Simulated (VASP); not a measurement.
Calculation: PBE GGA with spin-orbit coupling, VASP's PBE PAW potentials (set 64) (plane waves; VASP).

The input files of a VASP run:

**INCAR**
```
# general
SYSTEM     = K2S
PREC       = Accurate
ENCUT      = 400
LREAL      = .FALSE.
LASPH      = .TRUE.

# electronic loop
EDIFF      = 1E-6
NELM       = 100
ALGO       = Normal

# smearing
ISMEAR     = 0
SIGMA      = 0.05

# functional
GGA        = PE
GGA_COMPAT = .FALSE.

# spin
MAGMOM     = 9*0
LSORBIT    = .TRUE.

# ions
ISIF       = 2

# output
LWAVE      = .FALSE.
LCHARG     = .FALSE.
```

### KPOINTS
```
K-points
0
Gamma
 5 5 5
0 0 0
```

File POSCAR:
```
K2S
5.2396610
  0.0000000000   0.7071068147   0.7071068147
  0.7071068147   0.0000000000   0.7071068147
  0.7071068147   0.7071068147   0.0000000000
K S
2 1
Cartesian
  0.3535534074   0.3535534074   0.3535534074
  1.0606602221   1.0606602221   1.0606602221
  0.0000000000   0.0000000000   0.0000000000
```

POTCAR, in this order: K_sv S (PBE.64 set). Program: vasp_ncl.

Question: What does the run give for the energy per atom (σ→0)?

Answer: 
```yaml
energy per atom (σ→0): -3.142 eV/atom
```

**OSZICAR**
```
...
DAV:   9    -0.942096792984E+01   -0.84705E-03   -0.22255E-02   776   0.787E-01    0.655E-01
DAV:  10    -0.942178088862E+01   -0.81296E-03   -0.78199E-03   968   0.316E-01    0.325E-01
DAV:  11    -0.942633973640E+01   -0.45588E-02   -0.55783E-03   672   0.409E-01    0.174E-01
DAV:  12    -0.942591741586E+01    0.42232E-03   -0.17221E-03   848   0.188E-01    0.569E-02
DAV:  13    -0.942601465383E+01   -0.97238E-04   -0.54435E-04   712   0.964E-02    0.439E-02
DAV:  14    -0.942607989086E+01   -0.65237E-04   -0.15622E-04   816   0.468E-02    0.427E-02
DAV:  15    -0.942607889478E+01    0.99608E-06   -0.97010E-06   656   0.136E-02
   1 F= -.94260789E+01 E0= -.94260789E+01  d E =-.200394E-18  mag=     0.0000    -0.0000     0.0000
```

The compound is K2S in the antifluorite structure. The cell was not relaxed at this level. The run is one of a series of settings (GGA_COMPAT = .FALSE., LSORBIT = .TRUE., MAGMOM = 0 0 0 0 0 0 0 0 0, program vasp_ncl against the base run), some of them coarse on purpose.
